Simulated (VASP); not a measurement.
# YPb3 (Pm-3m) in VASP: single point with r2SCAN

Aim: the single point of YPb3 with r2SCAN.

Everything below comes from runs of VASP 6.6.1. Logs are shortened: lines on timing, memory, paths and dates and some standing lists are left out, and cuts for length are marked.

## 1. The cell of the first run

Symmetry: Pm-3m, No. 221, cubic system. Conventional cell: a = 4.796 Å, b = 4.796 Å, c = 4.796 Å, α = 90.00°, β = 90.00°, γ = 90.00°. Within 4.5 Å of Pb (site symmetry 4/mmm) lie 8 Pb at 3.39 Å and 4 Y at 3.39 Å. Within 4.5 Å of Y (site symmetry m-3m) lie 12 Pb at 3.39 Å.

## 2. Single point, r2SCAN

File POSCAR:

```
YPb3
1.0
    4.7957740000      0.0000000000      0.0000000000
    0.0000000000      4.7957740000      0.0000000000
    0.0000000000      0.0000000000      4.7957740000
Pb Y
3 1
Direct
    0.0000000000      0.5000000000      0.5000000000
    0.5000000000      0.0000000000      0.5000000000
    0.5000000000      0.5000000000      0.0000000000
    0.0000000000      0.0000000000      0.0000000000
```

File INCAR.step1:

```
SYSTEM = YPb3
ALGO = Normal
EDIFF = 1E-5
ENCUT = 550
GGA = PE
GGA_COMPAT = .False.
ISMEAR = -1
LASPH = .True.
LCHARG = .False.
LREAL = .False.
LWAVE = .True.
NBANDS = 34
NELM = 120
PREC = Accurate
SIGMA = 0.0123
```

File INCAR.step2:

```
SYSTEM = YPb3
ALGO = Normal
EDIFF = 1E-6
ENCUT = 550
GGA_COMPAT = .False.
ISIF = 2
ISMEAR = -1
ISTART = 1
LASPH = .True.
LCHARG = .True.
LELF = .True.
LMIXTAU = .True.
LREAL = .False.
LVHAR = .True.
LWAVE = .False.
METAGGA = R2SCAN
NBANDS = 34
NELM = 120
PREC = Accurate
SIGMA = 0.0123
```

File KPOINTS:

```
k-points
0
Gamma
  6 6 6
  0 0 0
```

Potentials or basis: VASP PAW PBE potentials, release 64 (Pb_d, Y_sv).

The run is started by

```sh
cat potpaw_PBE.64/Pb_d/POTCAR potpaw_PBE.64/Y_sv/POTCAR > POTCAR
cp INCAR.step1 INCAR
mpirun -np 1 vasp_std > vasp.out
cp INCAR.step2 INCAR
mpirun -np 1 vasp_std > vasp.out
```

OUTCAR:

```text
SYSTEM = YPb3
   EDIFF = 1E-6
   ENCUT = 550
   ISIF = 2
   ISMEAR = -1
   ISTART = 1
   LASPH = .True.
   LREAL = .False.
   METAGGA = R2SCAN
   NELM = 120
   PREC = Accurate

 ion  position               nearest neighbor table
   1  0.000  0.500  0.500-   2 3.39   3 3.39   4 3.39   3 3.39   4 3.39   2 3.39   4 3.39   4 3.39
                             2 3.39   3 3.39   3 3.39   2 3.39
   2  0.500  0.000  0.500-   1 3.39   3 3.39   4 3.39   3 3.39   4 3.39   1 3.39   3 3.39   3 3.39
                             1 3.39   4 3.39   4 3.39   1 3.39
   3  0.500  0.500  0.000-   1 3.39   2 3.39   4 3.39   1 3.39   2 3.39   2 3.39   4 3.39   2 3.39
                             1 3.39   4 3.39   1 3.39   4 3.39
   4  0.000  0.000  0.000-   1 3.39   2 3.39   3 3.39   1 3.39   2 3.39   1 3.39   3 3.39   1 3.39
                             2 3.39   3 3.39   2 3.39   3 3.39

  LATTYP: Found a simple cubic cell.
 ALAT       =     4.7957740000

  Lattice vectors:

 A1 = (   4.7957740000,   0.0000000000,   0.0000000000)
 A2 = (   0.0000000000,   4.7957740000,   0.0000000000)
 A3 = (   0.0000000000,   0.0000000000,   4.7957740000)

Analysis of symmetry for initial positions (statically):
=====================================================================
 Subroutine PRICEL returns:
 Original cell was already a primitive cell.

 Routine SETGRP: Setting up the symmetry group for a
 simple cubic supercell.

 Subroutine GETGRP returns: Found 48 space group operations
 (whereof 48 operations were pure point group operations)
 out of a pool of 48 trial point group operations.

The static configuration has the point symmetry O_h .

Analysis of symmetry for dynamics (positions and initial velocities):
=====================================================================
 Subroutine PRICEL returns:
 Original cell was already a primitive cell.

 Routine SETGRP: Setting up the symmetry group for a
 simple cubic supercell.

 Subroutine GETGRP returns: Found 48 space group operations
 (whereof 48 operations were pure point group operations)
 out of a pool of 48 trial point group operations.

The dynamic configuration has the point symmetry O_h .

 Subroutine INISYM returns: Found 48 space group operations
 (whereof 48 operations are pure point group operations),
 and found     1 'primitive' translations

----------------------------------------------------------------------------------------

                                     Primitive cell

  volume of cell :     110.3002

  direct lattice vectors                    reciprocal lattice vectors
     4.795774000  0.000000000  0.000000000     0.208516915  0.000000000  0.000000000
     0.000000000  4.795774000  0.000000000     0.000000000  0.208516915  0.000000000
     0.000000000  0.000000000  4.795774000     0.000000000  0.000000000  0.208516915

  length of vectors
     4.795774000  4.795774000  4.795774000     0.208516915  0.208516915  0.208516915

  position of ions in fractional coordinates (direct lattice)
     0.000000000  0.500000000  0.500000000
     0.500000000  0.000000000  0.500000000
     0.500000000  0.500000000  0.000000000
     0.000000000  0.000000000  0.000000000

  ion indices of the primitive-cell ions
   primitive index   ion index
                 1           1
                 2           2
                 3           3
                 4           4

----------------------------------------------------------------------------------------

 KPOINTS: k-points

Automatic generation of k-mesh.
 Grid dimensions read from file:
 generate k-points for:    6    6    6

 Generating k-lattice:

  Cartesian coordinates                     Fractional coordinates (reciprocal lattice)
     0.034752819  0.000000000  0.000000000     0.166666667  0.000000000  0.000000000
     0.000000000  0.034752819  0.000000000     0.000000000  0.166666667  0.000000000
     0.000000000  0.000000000  0.034752819     0.000000000  0.000000000  0.166666667

  Length of vectors
     0.034752819  0.034752819  0.034752819

  Shift w.r.t. Gamma in fractional coordinates (k-lattice)
     0.000000000  0.000000000  0.000000000

 Subroutine IBZKPT returns following result:
 ===========================================

 Found     20 irreducible k-points:

 Following reciprocal coordinates:
            Coordinates               Weight
  0.000000  0.000000  0.000000      1.000000
  0.166667  0.000000  0.000000      6.000000
  0.333333  0.000000  0.000000      6.000000
  0.500000  0.000000  0.000000      3.000000
  0.166667  0.166667  0.000000     12.000000
  0.333333  0.166667  0.000000     24.000000
[... 12 lines left out ...]
  0.500000  0.500000  0.333333      6.000000
  0.500000  0.500000  0.500000      1.000000
   k-points           NKPTS =     20   k-points in BZ     NKDIM =     20   number of bands    NBANDS=     34
   number of dos      NEDOS =    301   number of ions     NIONS =      4
   total plane-waves  NPLWV =  64000
   dimension x,y,z NGX =    40 NGY =   40 NGZ =   40
   dimension x,y,z NGXF=    80 NGYF=   80 NGZF=   80
   ions per type =               3   1
   NGX,Y,Z   is equivalent  to a cutoff of  13.87, 13.87, 13.87 a.u.
   NGXF,Y,Z  is equivalent  to a cutoff of  27.73, 27.73, 27.73 a.u.
 SYSTEM =  YPb3
   PREC   = accura    normal or accurate (medium, high low for compatibility)
   ISTART =      1    job   : 0-new  1-cont  2-samecut
   ICHARG =      0    charge: 1-file 2-atom 10-const
   ISPIN  =      1    spin polarized calculation?
   LNONCOLLINEAR =      F non collinear calculations
   LSORBIT =      F    spin-orbit coupling
   LASPH  =      T    aspherical Exc in radial PAW
   ENCUT  =  550.0 eV  40.42 Ry    6.36 a.u.   9.17  9.17  9.17*2*pi/ulx,y,z
   NELM   =    120;   NELMIN=  2; NELMDL=  0     # of ELM steps
   EDIFF  = 0.1E-05   stopping-criterion for ELM
   LREAL  =      F    real-space projection
   EDIFFG = 0.1E-04   stopping-criterion for IOM
   NSW    =      0    number of steps for IOM
   IBRION =     -1    ionic relax: 0-MD 1-quasi-New 2-CG
   NFREE  =      0    steps in history (QN), initial steepest desc. (CG)
   ISIF   =      2    stress and relaxation
   ISYM   =      2    0-nonsym 1-usesym 2-fastsym
   POTIM  = 0.5000    time-step for ionic-motion
   TEBEG  =    0.0;   TEEND  =   0.0 temperature during run
   PSTRESS=    0.0 pullay stress
   NELECT =      53.0000    total number of electrons
   NUPDOWN=      -1.0000    fix difference up-down
   EMIN   =  10.00;   EMAX   =-10.00  energy-range for DOS
   EFERMI =   0.00;   METHOD = LEGACY
   ISMEAR =    -1;   SIGMA  =   0.01  broadening in eV -4-tet -1-fermi 0-gaus
   EFERMI_NEDOS =   21; number of points for ismear=-14 and -15
   IALGO  =     38    algorithm
   IMIX   =      4    mixing-type and parameters
     AMIX     =   0.40;   BMIX     =  1.00
     AMIX_MAG =   1.60;   BMIX_MAG =  1.00
  volume/ion in A,a.u.               =      27.58       186.09
  Fermi-wavevector in a.u.,A,eV,Ry     =   1.282256  2.423113 22.370434  1.644180
  Thomas-Fermi vector in A             =   2.414578
   LORBIT       =      0    0 simple, 1 ext, 2 COOP (PROOUT), +10 PAW based schemes
   METAGGA = R2SCAN    functional components
   LHFCALC =     F    Hartree Fock is set to
   AEXX    =    0.0000 exact exchange contribution
   IVDW    =     0    specifies the selected vdW correction
   LEPSILON=     F    determine dielectric tensor
   LRPA    =     F    only Hartree local field effects (RPA)
 non-spin polarized calculation
  energy-cutoff  :      550.00
  volume of cell :      110.30
 maximum number of plane-waves:      3253
 NGX is ok and might be reduce to    40
   NGX = 19   NGY = 19   NGZ = 19

 number of electron      53.0000024 magnetization

 Free energy of the ion-electron system (eV)
  ---------------------------------------------------
  ext. energy  EPLUGINS =         0.00000000
  ---------------------------------------------------
  free energy    TOTEN  =      -190.58721247 eV

  energy without entropy =     -190.58604643  energy(sigma->0) =     -190.58662945

 E-fermi :   7.5575     XC(G=0): -11.3175

 val. band max:        7.5319105317   @ k =   0.3333   0.0000   0.0000
 cond. band min:       7.6036121357   @ k =   0.1667   0.1667   0.0000
 fundamental gap:      0.0717016040
 Fermi energy:         7.5575287727

 k-point     1 :       0.0000    0.0000    0.0000
  band No.  band energies     occupation
      1     -37.6918      2.00000
      2     -17.0211      2.00000
      3     -17.0211      2.00000
      4     -17.0211      2.00000
      5     -10.3887      2.00000
      6     -10.3887      2.00000
[... 26 lines left out ...]
     33       9.4875      0.00000
     34       9.5238      0.00000

 k-point     2 :       0.1667    0.0000    0.0000
  band No.  band energies     occupation
      1     -37.6917      2.00000
      2     -17.0280      2.00000
      3     -17.0219      2.00000
      4     -17.0219      2.00000
      5     -10.3823      2.00000
      6     -10.3537      2.00000
[... 26 lines left out ...]
     33      10.6114      0.00000
     34      11.3408      0.00000

 k-point     3 :       0.3333    0.0000    0.0000
  band No.  band energies     occupation
      1     -37.6914      2.00000
      2     -17.0417      2.00000
      3     -17.0234      2.00000
      4     -17.0234      2.00000
      5     -10.3688      2.00000
      6     -10.2912      2.00000
[... 26 lines left out ...]
     33      10.5734      0.00000
     34      12.0311      0.00000
[... 556 lines left out ...]
 k-point    19 :       0.5000    0.5000    0.3333
  band No.  band energies     occupation
      1     -37.6907      2.00000
      2     -17.0369      2.00000
      3     -17.0369      2.00000
      4     -17.0331      2.00000
      5     -10.2575      2.00000
      6     -10.2575      2.00000
[... 26 lines left out ...]
     33      12.4274      0.00000
     34      13.3806      0.00000

 k-point    20 :       0.5000    0.5000    0.5000
  band No.  band energies     occupation
      1     -37.6906      2.00000
      2     -17.0351      2.00000
      3     -17.0351      2.00000
      4     -17.0351      2.00000
      5     -10.2723      2.00000
      6     -10.2723      2.00000
[... 26 lines left out ...]
     33      13.7069      0.00000
     34      13.7069      0.00000

------------------------ aborting loop because EDIFF is reached ----------------------------------------

  FORCE on cell =-STRESS in cart. coord.  units (eV):
  Direction    XX          YY          ZZ          XY          YZ          ZX
  --------------------------------------------------------------------------------------
  -------------------------------------------------------------------------------------
  Total        1.6649286      1.6649286      1.6649286      0.0000000     -0.0000000     -0.0000000
  in kB       24.1841079     24.1841079     24.1841079      0.0000000     -0.0000000     -0.0000000
  external PRESSURE =      24.1841079 kB  Pullay stress =       0.0000000 kB

 VOLUME and BASIS-vectors are now :
 -----------------------------------------------------------------------------
  energy-cutoff  :      550.00
  volume of cell :      110.30
      direct lattice vectors                 reciprocal lattice vectors
     4.795774000  0.000000000  0.000000000     0.208516915  0.000000000  0.000000000
     0.000000000  4.795774000  0.000000000     0.000000000  0.208516915  0.000000000
     0.000000000  0.000000000  4.795774000     0.000000000  0.000000000  0.208516915

 POSITION                                       TOTAL-FORCE (eV/Angst)
 -----------------------------------------------------------------------------------
      0.00000      2.39789      2.39789         0.000000      0.000000      0.000000
      2.39789      0.00000      2.39789         0.000000      0.000000      0.000000
      2.39789      2.39789      0.00000         0.000000      0.000000      0.000000
      0.00000      0.00000      0.00000         0.000000      0.000000      0.000000
 -----------------------------------------------------------------------------------
    total drift:                               -0.000000     -0.000000     -0.000000

  FREE ENERGIE OF THE ION-ELECTRON SYSTEM (eV)
  ---------------------------------------------------
  free  energy   TOTEN  =      -190.5872124675 eV

  energy  without entropy=     -190.5860464265  energy(sigma->0) =     -190.58662945
```

It took 4.9 min on 1 thread of Intel Xeon (Emerald Rapids), shared host; peak memory 0.31 GiB.

Results:

```yaml
Free_energy: -190.5872 eV
Pressure: 2.4 GPa
Band_gap_on_the_k_mesh: zero (an odd number of electrons rules out a gap without spin polarisation)
```

Caveat: the PAW data sets were made with another functional, which shifts forces and pressure a little; spin-orbit coupling is left out, which moves the levels of the heavy elements.

The gap in the log of VASP goes by the Fermi energy; the results here count the filled bands.